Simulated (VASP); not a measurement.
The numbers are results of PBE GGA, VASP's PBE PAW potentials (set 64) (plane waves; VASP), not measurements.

The input files of a VASP run:

KPOINTS:
```
Automatic mesh
0
Gamma
4 6 1
0 0 0
```

### INCAR
```
! general
SYSTEM = BeS(110) slab
PREC   = Normal
ENCUT  = 400   ! plane-wave cut-off (eV)
LREAL  = Auto
LASPH  = .True.   ! aspherical one-centre terms

! electronic loop
EDIFF  = 1E-6
NELM   = 100   ! most electronic steps
NELMIN = 4
ALGO   = Normal   ! blocked Davidson

! smearing
ISMEAR = 0   ! Gaussian
SIGMA  = 0.05   ! width (eV)

! functional
GGA    = PE

! output
LWAVE  = .False.
LCHARG = .False.
LORBIT = 11
LVHAR  = .True.

! other
LDIPOL = .True.
IDIPOL = 3
DIPOL  = 0.5 0.5 0.5
```

POSCAR:
```
BeS(110) slab
1
    4.8774940563     0.0000000000     0.0000000000
    0.0000000000     3.4489090980     0.0000000000
    0.0000000000     0.0000000000    32.2676277990
Be S
10 10
Direct
  0.9406858610   0.0000000000   0.7287096346
  0.5097608190   0.5000000000   0.6895154789
  0.0079203239   0.0000000000   0.6335434289
  0.5078127013   0.5000000000   0.5806520003
  0.0066469081   0.0000000000   0.5267470623
  0.5066469081   0.5000000000   0.4732529377
  0.0078127013   0.0000000000   0.4193479997
  0.5079203239   0.5000000000   0.3664565711
  0.0097608190   0.0000000000   0.3104845211
  0.4406858610   0.5000000000   0.2712903654
  0.2592282664   0.0000000000   0.6874938544
  0.7480816429   0.5000000000   0.7437919953
  0.2573677728   0.0000000000   0.5802912919
  0.7560495275   0.5000000000   0.6342829314
  0.2564461770   0.0000000000   0.4730994863
  0.7564461770   0.5000000000   0.5269005137
  0.2560495275   0.0000000000   0.3657170686
  0.7573677728   0.5000000000   0.4197087081
  0.2480816429   0.0000000000   0.2562080047
  0.7592282664   0.5000000000   0.3125061456
```

POTCAR, in this order: Be S (PBE.64 set). Program: vasp_std. Read from the step before: WAVECAR.

Problem. What will the output report for the number of irreducible k-points (NKPTS), largest plane-wave count, number of space-group operations, FFT grid (NGX, NGY, NGZ)?

Solution. 
```yaml
number of irreducible k-points (NKPTS): 12
largest_plane_wave_count: 9916
number_of_space_group_operations: 4
FFT grid (NGX, NGY, NGZ): 24 × 18 × 160
```

The cell is a thin slab with vacuum, built from BeS (zinc blende): (110) face.
